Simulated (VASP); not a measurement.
Method: optB86b-vdW, VASP's PBE PAW potentials (set 64) (plane waves; VASP).

The input files of a VASP run:

### INCAR
```
GGA=MK
LUSE_VDW=.True.
EDIFFG=-0.01
LCHARG=.False.
AGGAC=0.0
PREC=Accurate
SYSTEM=NbN
IBRION=2   # conjugate gradients
SIGMA=0.1   # width (eV)
NELM=100   # most electronic steps
PARAM1=0.1234
PARAM2=1.0
LASPH=.True.   # aspherical one-centre terms
ENCUT=520
LREAL=.False.   # projection in real space or not
LMAXMIX=4   # l cut-off of mixed one-centre charges
EDIFF=1E-6
LWAVE=.False.
NSW=60   # most ionic steps
ISIF=3
ISMEAR=1
ALGO=Normal
```

POSCAR:
```
NbN
1.0
  0.0000000000   2.1950000000   2.1950000000
  2.1950000000   0.0000000000   2.1950000000
  2.1950000000   2.1950000000   0.0000000000
Nb N
1 1
Cartesian
  0.0000000000   0.0000000000   0.0000000000
  2.1950000000   2.1950000000   2.1950000000
```

**KPOINTS**
```
Automatic
0
Gamma
  13 13 13
```

POTCAR, in this order: Nb_sv N (PBE.64 set). Program: vasp_std.

The resulting files:

### OUTCAR
```
 ion  position               nearest neighbor table
   1  0.000  0.000  0.000-   2 2.19   2 2.19   2 2.19   2 2.19   2 2.19   2 2.19
   2  0.500  0.500  0.500-   1 2.19   1 2.19   1 2.19   1 2.19   1 2.19   1 2.19
  LATTYP: Found a face centered cubic cell.
 ALAT       =     4.3900000000
 Subroutine PRICEL returns:
 Original cell was already a primitive cell.
 Subroutine GETGRP returns: Found 48 space group operations
The static configuration has the point symmetry O_h .
The dynamic configuration has the point symmetry O_h .
 Subroutine INISYM returns: Found 48 space group operations
 Subroutine IBZKPT returns following result:
 Found     84 irreducible k-points:

 Following reciprocal coordinates:
            Coordinates               Weight
  0.000000  0.000000  0.000000      1.000000
  0.076923  0.000000  0.000000      8.000000
  0.153846  0.000000  0.000000      8.000000
  0.230769  0.000000  0.000000      8.000000
  0.307692  0.000000  0.000000      8.000000
  0.384615  0.000000  0.000000      8.000000
  0.461538  0.000000  0.000000      8.000000
  0.076923  0.076923  0.000000      6.000000
  0.153846  0.076923  0.000000     24.000000
  0.230769  0.076923  0.000000     24.000000
  0.307692  0.076923  0.000000     24.000000
  0.384615  0.076923  0.000000     24.000000
  0.461538  0.076923  0.000000     24.000000
 -0.461538  0.076923  0.000000     24.000000
 -0.384615  0.076923  0.000000     24.000000
 -0.307692  0.076923  0.000000     24.000000
 -0.230769  0.076923  0.000000     24.000000
 -0.153846  0.076923  0.000000     24.000000
 -0.076923  0.076923  0.000000     12.000000
  0.153846  0.153846  0.000000      6.000000
  0.230769  0.153846  0.000000     24.000000
  0.307692  0.153846  0.000000     24.000000
  0.384615  0.153846  0.000000     24.000000
  0.461538  0.153846  0.000000     24.000000
 -0.461538  0.153846  0.000000     24.000000
 -0.384615  0.153846  0.000000     24.000000
 -0.307692  0.153846  0.000000     24.000000
 -0.230769  0.153846  0.000000     24.000000
 -0.153846  0.153846  0.000000     12.000000
  0.230769  0.230769  0.000000      6.000000
  0.307692  0.230769  0.000000     24.000000
  0.384615  0.230769  0.000000     24.000000
  0.461538  0.230769  0.000000     24.000000
 -0.461538  0.230769  0.000000     24.000000
 -0.384615  0.230769  0.000000     24.000000
 -0.307692  0.230769  0.000000     24.000000
 -0.230769  0.230769  0.000000     12.000000
  0.307692  0.307692  0.000000      6.000000
  0.384615  0.307692  0.000000     24.000000
  0.461538  0.307692  0.000000     24.000000
   k-points           NKPTS =     84   k-points in BZ     NKDIM =     84   number of bands    NBANDS=     13
   number of dos      NEDOS =    301   number of ions     NIONS =      2
   total plane-waves  NPLWV =  13824
   dimension x,y,z NGX =    24 NGY =   24 NGZ =   24
   dimension x,y,z NGXF=    48 NGYF=   48 NGZF=   48
   ions per type =               1   1
   PREC   = accura    normal or accurate (medium, high low for compatibility)
   ISTART =      0    job   : 0-new  1-cont  2-samecut
   ICHARG =      2    charge: 1-file 2-atom 10-const
   ISPIN  =      1    spin polarized calculation?
   LNONCOLLINEAR =      F non collinear calculations
   LSORBIT =      F    spin-orbit coupling
   INIWAV =      1    electr: 0-lowe 1-rand  2-diag
   ENCUT  =  520.0 eV  38.22 Ry    6.18 a.u.   5.77  5.77  5.77*2*pi/ulx,y,z
   NELM   =    100;   NELMIN=  2; NELMDL= -5     # of ELM steps
   EDIFF  = 0.1E-05   stopping-criterion for ELM
   LREAL  =      F    real-space projection
   NLSPLINE    = F    spline interpolate recip. space projectors
   LMAXMIX     =    4 max onsite mixed and CHGCAR
...
```

OSZICAR:
```
       N       E                     dE             d eps       ncg     rms          rms(c)
DAV:   1     0.170482426718E+03    0.17048E+03   -0.10515E+04  2184   0.146E+03
DAV:   2    -0.105832154733E+02   -0.18107E+03   -0.17461E+03  2539   0.501E+02
DAV:   3    -0.197537055408E+02   -0.91705E+01   -0.86825E+01  3094   0.959E+01
DAV:   4    -0.202868225226E+02   -0.53312E+00   -0.53159E+00  3265   0.228E+01
DAV:   5    -0.203042592847E+02   -0.17437E-01   -0.17430E-01  3222   0.322E+00    0.129E+01
DAV:   6    -0.169987594580E+02    0.33055E+01   -0.15800E+01  3512   0.384E+01    0.463E+00
DAV:   7    -0.168559199783E+02    0.14284E+00   -0.83976E-01  3157   0.103E+01    0.278E+00
DAV:   8    -0.168438167211E+02    0.12103E-01   -0.18142E-01  2963   0.464E+00    0.885E-01
DAV:   9    -0.168398074039E+02    0.40093E-02   -0.34113E-02  3037   0.194E+00    0.439E-01
DAV:  10    -0.168400484913E+02   -0.24109E-03   -0.19516E-03  3206   0.571E-01    0.163E-01
DAV:  11    -0.168399343554E+02    0.11414E-03   -0.72679E-04  2794   0.271E-01    0.414E-02
DAV:  12    -0.168399320877E+02    0.22677E-05   -0.43686E-05  2869   0.798E-02    0.767E-03
DAV:  13    -0.168399320662E+02    0.21472E-07   -0.24459E-06  2382   0.227E-02
   1 F= -.16839932E+02 E0= -.16840104E+02  d E =-.168399E+02
       N       E                     dE             d eps       ncg     rms          rms(c)
DAV:   1    -0.169296694205E+02   -0.89737E-01   -0.34084E+00  2319   0.272E+01    0.239E+00
DAV:   2    -0.168494489640E+02    0.80220E-01   -0.25315E-01  2741   0.722E+00    0.940E-01
DAV:   3    -0.168314404058E+02    0.18009E-01   -0.92329E-02  3830   0.317E+00    0.354E-01
DAV:   4    -0.168328197263E+02   -0.13793E-02   -0.26890E-03  3456   0.454E-01    0.227E-01
DAV:   5    -0.168336893921E+02   -0.86967E-03   -0.80341E-04  3951   0.181E-01    0.136E-01
DAV:   6    -0.168343728229E+02   -0.68343E-03   -0.14698E-03  4006   0.305E-01    0.308E-02
DAV:   7    -0.168343714449E+02    0.13780E-05   -0.40529E-05  2610   0.738E-02    0.300E-03
DAV:   8    -0.168343716313E+02   -0.18644E-06   -0.13492E-06  2237   0.141E-02
   2 F= -.16834372E+02 E0= -.16834567E+02  d E =0.556043E-02
       N       E                     dE             d eps       ncg     rms          rms(c)
DAV:   1    -0.168859320027E+02   -0.51561E-01   -0.15548E+00  2259   0.183E+01    0.170E+00
DAV:   2    -0.168480112647E+02    0.37921E-01   -0.10786E-01  2700   0.477E+00    0.625E-01
DAV:   3    -0.168401728721E+02    0.78384E-02   -0.45178E-02  3683   0.221E+00    0.279E-01
DAV:   4    -0.168409025808E+02   -0.72971E-03   -0.12496E-03  2990   0.368E-01    0.160E-01
DAV:   5    -0.168416135969E+02   -0.71102E-03   -0.16961E-03  3856   0.225E-01    0.507E-02
DAV:   6    -0.168416691383E+02   -0.55541E-04   -0.79125E-05  2807   0.134E-01    0.316E-02
DAV:   7    -0.168416712083E+02   -0.20701E-05   -0.33601E-05  3577   0.335E-02    0.204E-03
DAV:   8    -0.168416713229E+02   -0.11457E-06   -0.67341E-07  1495   0.101E-02
   3 F= -.16841671E+02 E0= -.16841852E+02  d E =-.173926E-02
```

File OUTCAR:
```
------------------------ aborting loop because EDIFF is reached ----------------------------------------
  FORCE on cell =-STRESS in cart. coord.  units (eV):
  Direction    XX          YY          ZZ          XY          YZ          ZX
  --------------------------------------------------------------------------------------
  Total       -0.0015375     -0.0015375     -0.0015375      0.0000000      0.0000000      0.0000000
  in kB       -0.1154172     -0.1154172     -0.1154172      0.0000000      0.0000000      0.0000000
  external PRESSURE =      -0.1154172 kB  Pullay stress =       0.0000000 kB
  volume of cell :       21.34
      direct lattice vectors                 reciprocal lattice vectors
     0.000000000  2.201628427  2.201628427    -0.227104626  0.227104626  0.227104626
     2.201628427 -0.000000000  2.201628427     0.227104626 -0.227104626  0.227104626
     2.201628427  2.201628427 -0.000000000     0.227104626  0.227104626 -0.227104626
  FREE ENERGIE OF THE ION-ELECTRON SYSTEM (eV)
  ---------------------------------------------------
  free  energy   TOTEN  =       -16.8416713229 eV

  energy  without entropy=      -16.8422119163  energy(sigma->0) =      -16.84185152

 reached required accuracy - stopping structural energy minimisation
```
(Selected blocks of OUTCAR.)

**CONTCAR**
```
NbN
   1.00000000000000
     0.0000000000000000    2.2016284274617641    2.2016284274617641
     2.2016284274617641   -0.0000000000000000    2.2016284274617641
     2.2016284274617641    2.2016284274617641   -0.0000000000000000
  Nb              N
     1     1
Direct
     0.0000000000000000    0.0000000000000000    0.0000000000000000
     0.5000000000000000    0.5000000000000000    0.5000000000000000
```

The compound is NbN in the rock salt structure, the cubic δ form, which competes with hexagonal ones. This run relaxes it. Symmetry was kept, so distortions that lower it aren't found. VASP warned that the highest band is occupied, so more bands are needed.
